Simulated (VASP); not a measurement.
Data:

```
CaS
1.0
    0.00000     2.85213     2.85213
    2.85213     0.00000     2.85213
    2.85213     2.85213     0.00000
Ca S
1 1
Direct
  0.00000   0.00000   0.00000
  0.50000   0.50000   0.50000
```

Method: r2SCAN meta-GGA, VASP's PBE PAW potentials (set 64) (plane waves; VASP). Run with 400 eV cut-off, 10×10×10 Γ-centred mesh, Gaussian smearing of 0.010 eV, potentials Ca_sv S.

Problem. Give the direction-averaged independent-particle dielectric function (no local fields, no excitons; a broadening of 0.1 eV leaves a tail below the gap, and fine structure carries the noise of the k-mesh).

Solution. 
| ħω (eV) | ε₁ | ε₂ |
|---|---|---|
| 0.00 | 4.85 | 0.00 |
| 0.20 | 4.85 | 0.00 |
| 0.40 | 4.86 | 0.01 |
| 0.70 | 4.89 | 0.01 |
| 0.90 | 4.92 | 0.02 |
| 1.20 | 4.99 | 0.03 |
| 1.40 | 5.04 | 0.03 |
| 1.70 | 5.15 | 0.04 |
| 1.90 | 5.23 | 0.05 |
| 2.20 | 5.39 | 0.06 |
| 2.40 | 5.53 | 0.07 |
| 2.70 | 5.79 | 0.10 |
| 2.90 | 6.01 | 0.13 |
| 3.20 | 6.48 | 0.20 |
| 3.40 | 6.96 | 0.34 |
| 3.60 | 7.58 | 0.87 |
| 3.90 | 8.09 | 1.91 |
| 4.10 | 7.66 | 2.89 |
| 4.40 | 7.64 | 3.94 |
| 4.60 | 7.05 | 3.96 |
| 4.90 | 6.24 | 4.07 |
| 5.10 | 6.76 | 4.13 |
| 5.40 | 5.74 | 5.02 |
| 5.60 | 6.08 | 5.33 |
| 5.90 | 5.06 | 5.96 |
| 6.10 | 3.82 | 7.08 |
| 6.40 | 4.87 | 4.95 |
| 6.60 | 4.84 | 7.95 |
| 6.80 | 2.17 | 7.92 |
| 7.10 | 1.55 | 5.40 |
| 7.30 | 3.06 | 5.76 |
| 7.60 | 0.88 | 7.09 |
| 7.80 | 0.23 | 6.52 |
| 8.10 | 0.81 | 6.28 |
| 8.30 | -0.60 | 6.42 |
| 8.60 | -1.16 | 4.96 |
| 8.80 | -1.62 | 5.80 |
| 9.10 | -1.61 | 3.01 |
| 9.30 | -0.58 | 3.39 |
| 9.60 | -1.72 | 3.12 |
ε₂ peaks at 6.1 eV (height 7.1), 6.7 eV (height 8.4), 7.5 eV (height 7.5), 8.2 eV (height 6.6); ε₁(0) averages 4.85, so the electronic refractive index below the gap tends to √4.85 = 2.20.

The compound is CaS in the rock salt structure. It was relaxed first.
